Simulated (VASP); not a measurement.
# TaO2 (P-3m1) in VASP: relaxation of shape and atoms at fixed volume with PBEsol

Aim: the relaxation of shape and atoms at fixed volume of TaO2 with PBEsol.

Everything below comes from runs of VASP 6.6.1. Logs are shortened: lines on timing, memory, paths and dates and some standing lists are left out, and cuts for length are marked.

## (1) The cell of the first run

Symmetry: P-3m1, No. 164, trigonal system. The conventional cell has a = 2.987 Å, b = 2.987 Å, c = 5.126 Å, α = 90.00°, β = 90.00°, γ = 120.00°. Within 2.7 Å of Ta (site symmetry -3m) lie 6 O at 2.05 Å. Within 2.7 Å of O (site symmetry 3m) lie 3 Ta at 2.05 Å.

## (2) Relaxation of shape and atoms at fixed volume, PBEsol, collinear spin (13.20 Å³/atom)

Input file INCAR:

```
PREC     = Accurate       # precision mode
ENCUT    = 600            # plane-wave cutoff, eV
EDIFF    = 1E-7           # SCF threshold, eV
ISMEAR   = 0              # smearing method
SIGMA    = 0.05           # smearing width, eV
LREAL    = False          # projectors in reciprocal space
LASPH    = True           # aspherical terms in the spheres
NELM     = 150            # most SCF steps
ALGO     = Normal         # electronic algorithm
ISIF     = 4              # what is computed and relaxed
LWAVE    = False          # write WAVECAR
LCHARG   = False          # write CHGCAR
ISPIN    = 2              # spin polarisation
MAGMOM   = 0.05 0 0       # initial moments
LORBIT   = 11             # projections on sites
LMAXMIX  = 4              # l up to which the mixer works
GGA      = PS             # functional
IBRION   = 2              # ionic algorithm
NSW      = 60             # ionic steps
EDIFFG   = -0.01          # ionic threshold
```

Input file KPOINTS:

```
regular mesh
0
Gamma
  12 12 6
```

Input file POSCAR:

```
TaO2
1.0
    2.9872749056      0.0000000000      0.0000000000
   -1.4936374528      2.5870559564      0.0000000000
    0.0000000000      0.0000000000      5.1255180308
Ta O
1 2
Direct
    0.0000000000      0.0000000000      0.0000000000
    0.3333333333      0.6666666667      0.2168964042
    0.6666666667      0.3333333333      0.7831035958
```

Potentials or basis: VASP PAW PBE potentials, release 64 (Ta_pv, O).

Command:

```sh
> cat potpaw_PBE.64/Ta_pv/POTCAR potpaw_PBE.64/O/POTCAR > POTCAR
> mpirun -np 1 vasp_std > vasp.out
```

OUTCAR:

```text
PREC = Accurate
   ENCUT = 600
   EDIFF = 1E-7
   ISMEAR = 0
   LREAL = False
   LASPH = True
   NELM = 150
   ISIF = 4
   ISPIN = 2
   LORBIT = 11
   GGA = PS
   IBRION = 2
   NSW = 60
   EDIFFG = -0.01

 ion  position               nearest neighbor table
   1  0.000  0.000  0.000-   2 2.05   3 2.05   3 2.05   2 2.05   3 2.05   2 2.05
   2  0.333  0.667  0.217-   1 2.05   1 2.05   1 2.05
   3  0.667  0.333  0.783-   1 2.05   1 2.05   1 2.05

  LATTYP: Found a hexagonal cell.
 ALAT       =     2.9872749056
 C/A-ratio  =     1.7157838474

  Lattice vectors:

 A1 = (   2.9872749056,   0.0000000000,   0.0000000000)
 A2 = (  -1.4936374528,   2.5870559564,   0.0000000000)
 A3 = (   0.0000000000,   0.0000000000,   5.1255180308)

Analysis of symmetry for initial positions (statically):
=====================================================================
 Subroutine PRICEL returns:
 Original cell was already a primitive cell.

 Routine SETGRP: Setting up the symmetry group for a
 hexagonal supercell.

 Subroutine GETGRP returns: Found 12 space group operations
 (whereof 12 operations were pure point group operations)
 out of a pool of 24 trial point group operations.

The static configuration has the point symmetry D_3d.

Analysis of symmetry for dynamics (positions and initial velocities):
=====================================================================
 Subroutine PRICEL returns:
 Original cell was already a primitive cell.

 Routine SETGRP: Setting up the symmetry group for a
 hexagonal supercell.

 Subroutine GETGRP returns: Found 12 space group operations
 (whereof 12 operations were pure point group operations)
 out of a pool of 24 trial point group operations.

The dynamic configuration has the point symmetry D_3d.

Analysis of structural, dynamic, and magnetic symmetry:
=====================================================================
 Subroutine PRICEL returns:
 Original cell was already a primitive cell.

 Routine SETGRP: Setting up the symmetry group for a
 hexagonal supercell.

 Subroutine GETGRP returns: Found 12 space group operations
 (whereof 12 operations were pure point group operations)
 out of a pool of 24 trial point group operations.

The overall configuration has the point symmetry D_3d.

 Subroutine INISYM returns: Found 12 space group operations
 (whereof 12 operations are pure point group operations),
 and found     1 'primitive' translations

----------------------------------------------------------------------------------------

                                     Primitive cell

  volume of cell :      39.6113

  direct lattice vectors                    reciprocal lattice vectors
     2.987274906  0.000000000  0.000000000     0.334753256  0.193269882  0.000000000
    -1.493637453  2.587055956  0.000000000     0.000000000  0.386539764  0.000000000
     0.000000000  0.000000000  5.125518031     0.000000000  0.000000000  0.195102230

  length of vectors
     2.987274906  2.987274906  5.125518031     0.386539764  0.386539764  0.195102230

  position of ions in fractional coordinates (direct lattice)
     0.000000000  0.000000000  0.000000000
     0.333333333  0.666666667  0.216896404
     0.666666667  0.333333333  0.783103596

  ion indices of the primitive-cell ions
   primitive index   ion index
                 1           1
                 2           2
                 3           3

----------------------------------------------------------------------------------------

 KPOINTS: regular mesh

Automatic generation of k-mesh.
 Grid dimensions read from file:
 generate k-points for:   12   12    6

 Generating k-lattice:

  Cartesian coordinates                     Fractional coordinates (reciprocal lattice)
     0.027896105  0.016105824  0.000000000     0.083333333 -0.000000000  0.000000000
     0.000000000  0.032211647  0.000000000     0.000000000  0.083333333  0.000000000
     0.000000000  0.000000000  0.032517038     0.000000000  0.000000000  0.166666667

  Length of vectors
     0.032211647  0.032211647  0.032517038

  Shift w.r.t. Gamma in fractional coordinates (k-lattice)
     0.000000000  0.000000000  0.000000000

 Subroutine IBZKPT returns following result:
 ===========================================

 Found    100 irreducible k-points:

 Following reciprocal coordinates:
            Coordinates               Weight
  0.000000  0.000000  0.000000      1.000000
  0.083333  0.000000  0.000000      6.000000
  0.166667  0.000000  0.000000      6.000000
  0.250000  0.000000  0.000000      6.000000
  0.333333  0.000000  0.000000      6.000000
  0.416667  0.000000  0.000000      6.000000
[... 16 lines left out ...]
  0.166667  0.000000  0.166667      6.000000
  0.000000  0.166667  0.166667      6.000000
 [... further k-points ...]
   k-points           NKPTS =    100   k-points in BZ     NKDIM =    100   number of bands    NBANDS=     15
   number of dos      NEDOS =    301   number of ions     NIONS =      3
   total plane-waves  NPLWV =  24192
   dimension x,y,z NGX =    24 NGY =   24 NGZ =   42
   dimension x,y,z NGXF=    48 NGYF=   48 NGZF=   84
   ions per type =               1   2
   NGX,Y,Z   is equivalent  to a cutoff of  13.36, 13.36, 13.62 a.u.
   NGXF,Y,Z  is equivalent  to a cutoff of  26.71, 26.71, 27.25 a.u.
 SYSTEM =  unknown system
   PREC   = accura    normal or accurate (medium, high low for compatibility)
   ISTART =      0    job   : 0-new  1-cont  2-samecut
   ICHARG =      2    charge: 1-file 2-atom 10-const
   ISPIN  =      2    spin polarized calculation?
   LNONCOLLINEAR =      F non collinear calculations
   LSORBIT =      F    spin-orbit coupling
   LASPH  =      T    aspherical Exc in radial PAW
   ENCUT  =  600.0 eV  44.10 Ry    6.64 a.u.   5.97  5.97 10.24*2*pi/ulx,y,z
   NELM   =    150;   NELMIN=  2; NELMDL= -5     # of ELM steps
   EDIFF  = 0.1E-06   stopping-criterion for ELM
   LREAL  =      F    real-space projection
   EDIFFG = -.1E-01   stopping-criterion for IOM
   NSW    =     60    number of steps for IOM
   IBRION =      2    ionic relax: 0-MD 1-quasi-New 2-CG
   NFREE  =      1    steps in history (QN), initial steepest desc. (CG)
   ISIF   =      4    stress and relaxation
   ISYM   =      2    0-nonsym 1-usesym 2-fastsym
   POTIM  = 0.5000    time-step for ionic-motion
   TEBEG  =    0.0;   TEEND  =   0.0 temperature during run
   PSTRESS=    0.0 pullay stress
   NELECT =      23.0000    total number of electrons
   NUPDOWN=      -1.0000    fix difference up-down
   EMIN   =  10.00;   EMAX   =-10.00  energy-range for DOS
   EFERMI =   0.00;   METHOD = LEGACY
   ISMEAR =     0;   SIGMA  =   0.05  broadening in eV -4-tet -1-fermi 0-gaus
   EFERMI_NEDOS =   21; number of points for ismear=-14 and -15
   IALGO  =     38    algorithm
   IMIX   =      4    mixing-type and parameters
     AMIX     =   0.40;   BMIX     =  1.00
     AMIX_MAG =   1.60;   BMIX_MAG =  1.00
  volume/ion in A,a.u.               =      13.20        89.10
  Fermi-wavevector in a.u.,A,eV,Ry     =   1.365771  2.580933 25.379357  1.865330
  Thomas-Fermi vector in A             =   2.491970
   LORBIT       =     11    0 simple, 1 ext, 2 COOP (PROOUT), +10 PAW based schemes
   GGA     = PS    functional components
   LHFCALC =     F    Hartree Fock is set to
   AEXX    =    0.0000 exact exchange contribution
   IVDW    =     0    specifies the selected vdW correction
   LEPSILON=     F    determine dielectric tensor
   LRPA    =     F    only Hartree local field effects (RPA)
 conjugate gradient relaxation of ions
 spin polarized calculation
 Gauss-broadening in eV      SIGMA  =   0.05
  energy-cutoff  :      600.00
  volume of cell :       39.61
 maximum number of plane-waves:      1350
   NGX = 11   NGY = 11   NGZ = 21

--------------------------------------- Ionic step        1  -------------------------------------------

 number of electron      23.0000004 magnetization       0.0023543

 Free energy of the ion-electron system (eV)
  ---------------------------------------------------
  ext. energy  EPLUGINS =         0.00000000
  ---------------------------------------------------
  free energy    TOTEN  =       -30.00205990 eV

  energy without entropy =      -29.99857205  energy(sigma->0) =      -30.00031597

------------------------ aborting loop because EDIFF is reached ----------------------------------------

  FORCE on cell =-STRESS in cart. coord.  units (eV):
  Direction    XX          YY          ZZ          XY          YZ          ZX
  --------------------------------------------------------------------------------------
  -------------------------------------------------------------------------------------
  Total        1.5829448      1.5829448      1.0109210     -0.0000000      0.0000000      0.0000000
  in kB       64.0261763     64.0261763     40.8892386     -0.0000000      0.0000000      0.0000000
  external PRESSURE =      56.3138638 kB  Pullay stress =       0.0000000 kB
[... 133 lines left out ...]
  energy  without entropy=      -30.0149935623  energy(sigma->0) =      -30.01679093

--------------------------------------- Ionic step        5  -------------------------------------------

 number of electron      23.0000007 magnetization       0.0000004

 Free energy of the ion-electron system (eV)
  ---------------------------------------------------
  ext. energy  EPLUGINS =         0.00000000
  ---------------------------------------------------
  free energy    TOTEN  =       -30.01876931 eV

  energy without entropy =      -30.01518363  energy(sigma->0) =      -30.01697647

 E-fermi :   4.2303     XC(G=0): -10.7382

 val. band max:        4.2138743244   @ k =   0.4167   0.1667   0.0000
 cond. band min:       4.2363845650   @ k =   0.1667   0.0833   0.5000
 fundamental gap:      0.0225102406
 Fermi energy:         4.2303022594

 spin component 1

 k-point     1 :       0.0000    0.0000    0.0000
  band No.  band energies     occupation
      1     -32.2327      1.00000
      2     -31.8957      1.00000
      3     -31.8957      1.00000
      4     -17.0440      1.00000
      5     -15.0594      1.00000
      6      -4.0959      1.00000
      7      -3.1349      1.00000
      8      -3.1349      1.00000
      9       0.1759      1.00000
     10       0.1917      1.00000
     11       0.1917      1.00000
     12       4.3880      0.00000
     13       4.3880      0.00000
     14       5.8802      0.00000
     15       6.7040      0.00000
[... 399 lines left out ...]
      1     -32.1828      1.00000
      2     -32.1460      1.00000
      3     -31.9460      1.00000
      4     -16.5855      1.00000
      5     -15.3363      1.00000
      6      -3.6583      1.00000
      7      -3.0095      1.00000
      8      -2.8262      1.00000
      9      -1.1822      1.00000
     10      -0.2392      1.00000
     11       0.2629      1.00000
     12       4.2133      0.68456
     13       5.0955      0.00000
     14       5.9659      0.00000
     15       7.7798      0.00000

 [... further k-points ...]

 spin component 2

 k-point     1 :       0.0000    0.0000    0.0000
  band No.  band energies     occupation
      1     -32.2327      1.00000
      2     -31.8957      1.00000
      3     -31.8957      1.00000
      4     -17.0440      1.00000
      5     -15.0594      1.00000
      6      -4.0959      1.00000
      7      -3.1349      1.00000
      8      -3.1349      1.00000
      9       0.1759      1.00000
     10       0.1917      1.00000
     11       0.1917      1.00000
     12       4.3880      0.00000
     13       4.3880      0.00000
     14       5.8802      0.00000
     15       6.7040      0.00000
[... 444 lines left out ...]
  FREE ENERGIE OF THE ION-ELECTRON SYSTEM (eV)
  ---------------------------------------------------
  free  energy   TOTEN  =       -30.0187693073 eV

  energy  without entropy=      -30.0151836273  energy(sigma->0) =      -30.01697647

 reached required accuracy - stopping structural energy minimisation

 total charge

# of ion       s       p       d       tot
------------------------------------------
    1        0.318   6.287   2.280   8.885
    2        1.567   3.449   0.000   5.016
    3        1.567   3.449   0.000   5.016
--------------------------------------------------
tot          3.451  13.186   2.280  18.916

 magnetization (x)

# of ion       s       p       d       tot
------------------------------------------
    1        0.000   0.000   0.000   0.000
    2        0.000   0.000   0.000   0.000
    3        0.000   0.000   0.000   0.000
--------------------------------------------------
tot          0.000   0.000   0.000   0.000
```

It took 4.6 min on 1 thread of AMD EPYC 9R45 (Zen 5), shared host; peak memory 0.24 GiB.

Results:

- Free energy: -30.0188 eV
- Energy gained by relaxing: 5.6 meV/atom
- Ionic steps: 5
- Pressure after relaxing: 0.1 GPa
- Net moment: 0.00 μB per cell
- Valence electrons inside the program's atomic spheres: Ta 8.88; O 5.02

Step by step:
```
step  energy change (eV)  largest force (eV/Å)  pressure (GPa)  volume (Å³)
   1              0.0000                0.4609            5.63        39.61
   2             -0.0140                0.0258            1.62        39.61
   3             -0.0145                0.0696            0.74        39.61
   4             -0.0165                0.0207            0.29        39.61
   5             -0.0167                0.0000            0.10        39.61
```

Final structure:
```xyz
3
Lattice="3.0123 0.0000 0.0000 -1.5062 2.6087 0.0000 0.0000 0.0000 5.0407" Properties=species:S:1:pos:R:3 pbc="T T T"
Ta   -1.5062    2.6087    0.0000
O     0.0000    1.7392    1.1195
O     1.5062    0.8696    3.9212
```

Caveat: the PAW data sets were made with another functional, which shifts forces and pressure a little; spin-orbit coupling is left out, which moves the levels of the heavy elements.
